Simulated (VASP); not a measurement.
Calculation: PBE GGA, VASP's PBE PAW potentials (set 64) (plane waves; VASP).

VASP ran on this input.

KPOINTS:
```
K-points
0
G
  1 1 1
0 0 0
```

### POSCAR
```
Ga31P32
1
   11.0671092088     0.0000000000     0.0000000000
    0.0000000000    11.0671092088     0.0000000000
    0.0000000000     0.0000000000    11.0671092088
Ga P
31 32
Direct
  0.5001236287   0.0002397385   0.0001820134
  0.7496378724   0.2501538889   0.0001899772
  0.7496051717   0.9996939486   0.2508729424
  0.0001594049   0.0000045939   0.0000980684
  0.2506614177   0.2506790774   0.0005785153
  0.5001703901   0.5000324308   0.0002240257
  0.7495386951   0.7494532099   0.0004853370
  0.2507310377   0.0008531389   0.2506743471
  0.5006583898   0.2526711504   0.2527908090
  0.7473554557   0.4992328828   0.2527806141
  0.5001651391   0.0000489048   0.5002272260
  0.7473680696   0.2528476860   0.4993151389
  0.7493962642   0.0007176458   0.7494595527
  0.0000058386   0.4997031758   0.0001707017
  0.2504892726   0.7498225136   0.9999120789
  0.0006241044   0.2506653963   0.2507514045
  0.2525311581   0.5008639338   0.2525085410
  0.4992842151   0.7475247052   0.2526418590
  0.9999348340   0.0002356370   0.4998375256
  0.2525077252   0.2525560877   0.5008389876
  0.7475962336   0.7476486504   0.5008695271
  0.2508158875   0.9997444970   0.7494470846
  0.4992710377   0.2526025706   0.7475937882
  0.7473332942   0.5004971000   0.7476677737
  0.9994925629   0.7495366748   0.2507044886
  0.0001416771   0.5000864510   0.5001682670
  0.2524356565   0.7477328439   0.4992648260
  0.9998206341   0.2504589826   0.7494951796
  0.2525704990   0.4993681406   0.7475312597
  0.5006926744   0.7474768488   0.7478024343
  0.0003227856   0.7495179367   0.7493683205
  0.6255838736   0.1253096348   0.1258136560
  0.8747120622   0.3743322341   0.1256447899
  0.8746142681   0.1257036992   0.3744601871
  0.1251007079   0.1252732947   0.1250798115
  0.3753173863   0.3753606043   0.1257222741
  0.6248190176   0.6248714176   0.1256491096
  0.8749075366   0.8751294040   0.1252038082
  0.3753825163   0.1257375465   0.3755345058
  0.6207449050   0.3793652510   0.3792436999
  0.8745017999   0.6247769063   0.3754001241
  0.6247287198   0.1258405937   0.6247045077
  0.8746382804   0.3752601933   0.6248702526
  0.8750136367   0.1251481125   0.8750241920
  0.1251373487   0.6258672872   0.1253807705
  0.3743668727   0.8750333925   0.1255336399
  0.1256354889   0.3753879706   0.3753431226
  0.3787015468   0.6214808102   0.3788206929
  0.6248288411   0.8745643386   0.3753919643
  0.1253712040   0.1252754811   0.6256227069
  0.3787919695   0.3789161301   0.6212843985
  0.6214037793   0.6214813608   0.6215943134
  0.8747089995   0.8750790869   0.6257463577
  0.3743566072   0.1254652546   0.8748064807
  0.6249036886   0.3749383815   0.8749747145
  0.8747491338   0.6256902768   0.8747648386
  0.1252717288   0.8750387129   0.3741465516
  0.1255168932   0.6249812114   0.6247644646
  0.3753541195   0.8745884789   0.6248641754
  0.1254003288   0.3743054390   0.8747511103
  0.3751350394   0.6248352926   0.8748699288
  0.6257923811   0.8749520904   0.8748261595
  0.1250932914   0.8751466691   0.8747820761
```

INCAR:
```
# general
SYSTEM      =  Ga31P32
PREC        =  Normal
ENCUT       =  400
LREAL       =  Auto
LASPH       =  T
ISYM        =  0
NELECT      =  251.0

# electronic loop
EDIFF       =  1E-6
NELM        =  100
NELMIN      =  4
ALGO        =  Fast
LMAXMIX     =  4

# smearing
ISMEAR      =  0
SIGMA       =  0.05

# functional
GGA         =  PE

# spin
ISPIN       =  2
MAGMOM      =  63*0.0159
NUPDOWN     =  1

# output
LWAVE       =  T
LCHARG      =  F
LORBIT      =  11

# other
LHYPERFINE  =  T
```

POTCAR, in this order: Ga P (PBE.64 set). Program: vasp_gam. Read from the step before: WAVECAR.

**Question.** What will the output report for the largest plane-wave count and the FFT grid (NGX, NGY, NGZ)?

**Answer.** 
* **largest plane-wave count**: 12287
* **FFT grid (NGX, NGY, NGZ)**: 54 × 54 × 54

The cell is a supercell with a defect, built from GaP (zinc blende): vac_Ga, charge +2.
